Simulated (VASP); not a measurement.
# Which magnetic order does linear Ti chain, spacing 2.521 A take?, part 2 of 2

Aim: compare collinear orders of linear Ti chain, spacing 2.521 A.

VASP 6.6.1, plane waves and PAW; the level of theory is named at each step.

So far. Step 2 (Magnetic order, start order fm, signs ++): The largest moment at the end is 0.38 μB, and the moments of the cell sum to 1.02 μB. Step 3 (Magnetic order, start order AFM 1, signs +-): The largest moment at the end is 0.00 μB, and the moments of the cell sum to 0.00 μB.

## 4. No spin polarisation

This step: LDA; plane waves and PAW (Ti_sv) (VASP 6.6.1).

A run without spin shows what magnetism as such gains.

INCAR reads:

```
SYSTEM = Ti
PREC = Normal
ENCUT = 350
EDIFF = 1E-06
NELM = 150
ISMEAR = 0
SIGMA = 0.05
LREAL = .FALSE.
ALGO = Normal
GGA = CA
NBANDS = 18
LORBIT = 11
LWAVE = .FALSE.
LCHARG = .FALSE.
AMIX = 0.2
BMIX = 1E-04
AMIX_MAG = 0.8
BMIX_MAG = 1E-04
```

POSCAR reads:

```
Ti
1.0
   12.0000000000      0.0000000000      0.0000000000
    0.0000000000     12.0000000000      0.0000000000
    0.0000000000      0.0000000000      5.0420000000
Ti
2
Direct
    0.5000000000      0.5000000000      0.0000000000
    0.5000000000      0.5000000000      0.5000000000
```

KPOINTS reads:

```
Automatic mesh
0
Gamma
1 1 4
0 0 0
```

Potentials, in the order of the species: Ti_sv (LDA family, release 64).

Started as:

```bash
$ mpirun -np 1 vasp_std
```

What it wrote:

```text
[... set-up lines as in an earlier step ...]
 entering main loop
       N       E                     dE             d eps       ncg     rms          rms(c)
DAV:   1     0.127461631928E+03    0.12746E+03   -0.10058E+04   156   0.655E+02
DAV:   2     0.172771655247E+02   -0.11018E+03   -0.10950E+03   160   0.245E+02
DAV:   3    -0.778548390359E+01   -0.25063E+02   -0.24330E+02   206   0.744E+01
DAV:   4    -0.989995972889E+01   -0.21145E+01   -0.20946E+01   144   0.208E+01
DAV:   5    -0.100029222804E+02   -0.10296E+00   -0.10270E+00   182   0.419E+00    0.791E+00
DAV:   6    -0.915152941990E+01    0.85139E+00   -0.44311E-01   132   0.792E+00    0.571E+00
DAV:   7    -0.852479111565E+01    0.62674E+00   -0.17424E+00   116   0.149E+01    0.215E+00
DAV:   8    -0.849366382844E+01    0.31127E-01   -0.22401E-01   132   0.516E+00    0.160E+00
DAV:   9    -0.851698188972E+01   -0.23318E-01   -0.18879E-01   174   0.436E+00    0.118E+00
DAV:  10    -0.849920244881E+01    0.17779E-01   -0.10818E-01   160   0.346E+00    0.236E-01
DAV:  11    -0.849916828857E+01    0.34160E-04   -0.78240E-03   152   0.648E-01    0.526E-02
DAV:  12    -0.849940343513E+01   -0.23515E-03   -0.72988E-04   168   0.188E-01    0.299E-02
DAV:  13    -0.849940900962E+01   -0.55745E-05   -0.79854E-05   184   0.548E-02    0.177E-02
DAV:  14    -0.849944300852E+01   -0.33999E-04   -0.11230E-04   164   0.744E-02    0.106E-02
DAV:  15    -0.849944917548E+01   -0.61670E-05   -0.87699E-06   180   0.199E-02    0.101E-02
DAV:  16    -0.849944870437E+01    0.47110E-06   -0.25159E-06   138   0.135E-02
   1 F= -.84994487E+01 E0= -.84968091E+01  d E =-.527919E-02
```

Wall time 12 s (1 MPI rank of AMD EPYC 7R43, shared host); peak memory 0.18 GiB.

From OUTCAR (step 4):

```text
The static configuration has the point symmetry D_4h.

 Found      3 irreducible k-points:

   k-points           NKPTS =      3   k-points in BZ     NKDIM =      3   number of bands    NBANDS=     18

   NELECT =      24.0000    total number of electrons

 E-fermi :  -3.1347

 k-point     1 :       0.0000    0.0000    0.0000
  band No.  band energies     occupation
    ...
     10      -4.0619      2.00000
     11      -4.0619      2.00000
     12      -3.7966      2.00000
     13      -3.2010      1.93924
     14      -3.2006      1.93766
     15      -2.1510      0.00000
     16      -2.1506      0.00000
     17      -2.0698      0.00000
     18      -2.0698      0.00000

 k-point     2 :       0.0000    0.0000    0.2500
  band No.  band energies     occupation
    ...
      8     -35.4605      2.00000
      9      -5.1466      2.00000
     10      -3.7723      2.00000
     11      -3.7723      2.00000
     12      -3.4295      2.00000
     13      -3.0575      0.02901
     14      -3.0572      0.02850
     15      -2.3157      0.00000
     16      -2.2743      0.00000
     17      -2.2743      0.00000
    ...

  Total       -0.2747804     -0.2747804     -7.3585522      0.0000000     -0.0000000     -0.0000000
  in kB       -0.6063607     -0.6063607    -16.2381902      0.0000000     -0.0000000     -0.0000000
  external PRESSURE =      -5.8169706 kB  Pullay stress =       0.0000000 kB

 POSITION                                       TOTAL-FORCE (eV/Angst)
 -----------------------------------------------------------------------------------
      6.00000      6.00000      0.00000         0.000000      0.000000      0.000000
      6.00000      6.00000      2.52100         0.000000      0.000000     -0.000000
 -----------------------------------------------------------------------------------
    total drift:                                0.000000      0.000000      0.000000

  FREE ENERGIE OF THE ION-ELECTRON SYSTEM (eV)
  ---------------------------------------------------
  free  energy   TOTEN  =        -8.4994487044 eV

  energy  without entropy=       -8.4941695178  energy(sigma->0) =       -8.49680911

[... 8 parts as in an earlier step ...]

[... 2 further parts left out ...]
```

Numbers from this step:

```yaml
electronic_cycles: 16
```

Energy at zero smearing: -8.49681 eV.

## 5. Summary

This step: collinear magnetic orders, LDA; plane waves and PAW (VASP 6.6.1).

Derived from the runs above.

This step gave:

| Item | Value |
| --- | --- |
| mean moment in the lowest run | 0.378 μB |

Orders, by row:

```
order  signs  energy above the lowest (meV/magnetic atom)  total moment (μB)  mean moment on carriers (μB)  gap on the mesh (eV)  signs at the end, of the atoms given a moment
   fm     ++                                            0              1.017                         0.378                     0                                             ++
afm 1     +-                                        18.37                  0                             0                     0                                             00
   nm                                               18.37                  0                             0                     0                                              -
```

## 6. Magnetic order, other settings

This step: LDA, spin-polarised, from parallel moments; plane waves and PAW (Ti_sv) (VASP 6.6.1).

The run is repeated with some settings moved, to see what they change.

INCAR reads:

```
SYSTEM = Ti
PREC = Low
ENCUT = 350
EDIFF = 1E-05
NELM = 120
ISMEAR = 0
SIGMA = 0.05
LREAL = .FALSE.
ALGO = Fast
GGA = CA
NBANDS = 19
ISPIN = 2
MAGMOM = 1 1
LMAXMIX = 4
LORBIT = 11
LWAVE = .FALSE.
LCHARG = .FALSE.
ISYM = -1
KSPACING = 0.4
```

POSCAR is that of step 4.

KPOINTS is that of step 4.

Started as:

```bash
$ mpirun -np 1 vasp_std
```

What it wrote:

```text
[... set-up lines as in an earlier step ...]
 entering main loop
       N       E                     dE             d eps       ncg     rms          rms(c)
DAV:   1     0.128300084259E+03    0.12830E+03   -0.10014E+04   432   0.627E+02
DAV:   2     0.179753942954E+02   -0.11032E+03   -0.10921E+03   440   0.236E+02
DAV:   3    -0.777224690236E+01   -0.25748E+02   -0.24345E+02   597   0.702E+01
DAV:   4    -0.976539755723E+01   -0.19932E+01   -0.19706E+01   410   0.203E+01
DAV:   5    -0.985621142649E+01   -0.90814E-01   -0.90691E-01   484   0.382E+00    0.977E+00
RMM:   6    -0.858568099540E+01    0.12705E+01   -0.15039E+00   352   0.117E+01    0.461E+00
RMM:   7    -0.843045790288E+01    0.15522E+00   -0.57293E-01   381   0.617E+00    0.253E+00
RMM:   8    -0.853757658973E+01   -0.10712E+00   -0.19212E-01   408   0.336E+00    0.248E+00
RMM:   9    -0.853215467929E+01    0.54219E-02   -0.60175E-02   404   0.227E+00    0.113E+00
RMM:  10    -0.855543506088E+01   -0.23280E-01   -0.10795E-01   464   0.206E+00    0.225E+00
RMM:  11    -0.853327425109E+01    0.22161E-01   -0.86003E-02   453   0.174E+00    0.118E+00
RMM:  12    -0.853047421743E+01    0.28000E-02   -0.91695E-03   397   0.919E-01    0.399E-01
RMM:  13    -0.853272585954E+01   -0.22516E-02   -0.37436E-03   475   0.471E-01    0.500E-01
RMM:  14    -0.853381930185E+01   -0.10934E-02   -0.28958E-03   440   0.435E-01    0.251E-01
RMM:  15    -0.853529765293E+01   -0.14784E-02   -0.19933E-03   455   0.318E-01    0.101E-01
RMM:  16    -0.853692357541E+01   -0.16259E-02   -0.11071E-03   482   0.175E-01    0.643E-02
RMM:  17    -0.853765809056E+01   -0.73452E-03   -0.60024E-04   450   0.130E-01    0.570E-02
WARNING in EDDRMM: call to ZHEGV failed, returncode =   8  4     14
RMM:  18    -0.853798109661E+01   -0.32301E-03   -0.46193E-04   426   0.759E-02    0.549E-02
RMM:  19    -0.853820409233E+01   -0.22300E-03   -0.29748E-04   359   0.518E-02    0.578E-02
WARNING in EDDRMM: call to ZHEGV failed, returncode =   8  4     13
RMM:  20    -0.853824812284E+01   -0.44031E-04   -0.29486E-04   329   0.372E-02    0.563E-02
RMM:  21    -0.853849753199E+01   -0.24941E-03   -0.17208E-04   368   0.565E-02    0.563E-02
RMM:  22    -0.853820793092E+01    0.28960E-03   -0.33772E-04   434   0.115E-01    0.614E-02
RMM:  23    -0.853858754612E+01   -0.37962E-03   -0.25864E-04   431   0.845E-02    0.456E-02
RMM:  24    -0.853906157418E+01   -0.47403E-03   -0.10287E-04   370   0.600E-02    0.193E-02
RMM:  25    -0.853911609487E+01   -0.54521E-04   -0.65687E-05   319   0.321E-02    0.103E-02
RMM:  26    -0.853911688089E+01   -0.78603E-06   -0.63598E-05   283   0.261E-02
   1 F= -.85391169E+01 E0= -.85331792E+01  d E =-.118753E-01  mag=     1.0169
```

Wall time 49 s (1 MPI rank); peak memory 0.16 GiB.

From OUTCAR (step 6):

```text
   k-points           NKPTS =      4   k-points in BZ     NKDIM =      4   number of bands    NBANDS=     19

   NELECT =      24.0000    total number of electrons

 E-fermi :  -3.2095

 spin component 1
 k-point     1 :       0.0000    0.0000    0.0000
  band No.  band energies     occupation
    ...
     10      -4.1216      1.00000
     11      -4.1216      1.00000
     12      -3.8690      1.00000
     13      -3.3754      1.00000
     14      -3.3268      0.99955
     15      -2.3412      0.00000
     16      -2.2890      0.00000
     17      -2.1217      0.00000
     18      -2.1215      0.00000
     19       0.2918      0.00000

 k-point     2 :       0.0000    0.0000    0.2500
  band No.  band energies     occupation
    ...
      9      -5.1980      1.00000
     10      -3.8328      1.00000
     11      -3.8328      1.00000
     12      -3.5012      1.00000
     13      -3.2349      0.76350
     14      -3.1859      0.25266
     15      -2.5080      0.00000
     16      -2.4554      0.00000
     17      -2.3329      0.00000
     18      -2.3328      0.00000
    ...

  Total       -0.2096407     -0.2098820     -7.0467570     -0.0001872     -0.0000528     -0.0001998
  in kB       -0.4626162     -0.4631486    -15.5501485     -0.0004130     -0.0001166     -0.0004410
  external PRESSURE =      -5.4919711 kB  Pullay stress =       0.0000000 kB

 POSITION                                       TOTAL-FORCE (eV/Angst)
 -----------------------------------------------------------------------------------
      6.00000      6.00000      0.00000        -0.000014      0.000070      0.000389
      6.00000      6.00000      2.52100         0.000014     -0.000070     -0.000389
 -----------------------------------------------------------------------------------
    total drift:                               -0.000022      0.000059     -0.000138

  FREE ENERGIE OF THE ION-ELECTRON SYSTEM (eV)
  ---------------------------------------------------
  free  energy   TOTEN  =        -8.5391168809 eV

  energy  without entropy=       -8.5272415393  energy(sigma->0) =       -8.53317921

 magnetization (x)
# of ion       s       p       d       tot
------------------------------------------
    1        0.002  -0.001   0.376   0.378
    2        0.002  -0.000   0.376   0.378
--------------------------------------------------
tot          0.004  -0.001   0.752   0.756

[... 3 parts as in an earlier step ...]

[... 11 further parts left out ...]
```

Settings moved on purpose: PREC = Low and ISYM = -1. The run ended without an error; the comparison shows what it cost.

Against the run that it repeats, EDIFF, ALGO and AMIX also differ.

Side by side:

```
                                              quantity  this run  the run it repeats  difference
                          energy at zero smearing (eV)   -8.5332             -8.5336      3.7e-4
                              free energy (TOTEN) (eV)   -8.5391             -8.5410     0.00187
                                     Fermi energy (eV)   -3.2095             -3.2107     0.00120
moment of the cell, from the last line of the log (μB)    1.0169              1.0172     -3.0e-4
                                     electronic cycles        26                  18           8
```

The total energy moves by 0.2 meV an atom.

## 7. What came out

| Item | Value |
| --- | --- |
| mean moment in the lowest run | 0.378 μB |

In words: The lowest run started as fm and holds 0.38 μB on average over the atoms that were given a moment; the next state, from afm 1, lies 18.4 meV a magnetic atom higher. It ends with the signs ++ and a net moment of 1.02 μB a cell: all moments parallel. The starts afm 1 ended with other signs than typed, or lost moments. On this k mesh the moments and energy differences of a metal are not converged, and no denser mesh was tried, so the order found is tentative. Only these collinear orders were tried, and their comparison leaves spin-orbit coupling out.

[Lines on the potential files, build, host, timing and source positions are cut from VASP's logs without a mark.]

[Logs are printed without paths, hosts, clocks, repeated set-up lines and the standing remarks that a program may print on its own settings, such as how far it seeks lower states.]

[Hosts, paths, dates, database ids (printed as entryN), source tags and the programs' standing remarks are cut or masked in the printed files.]

[Runs that stopped without an error message from VASP are left out.]

[In band tables of VASP the shares of atoms and orbitals are scaled to a sum of 1 inside the atoms' spheres.]
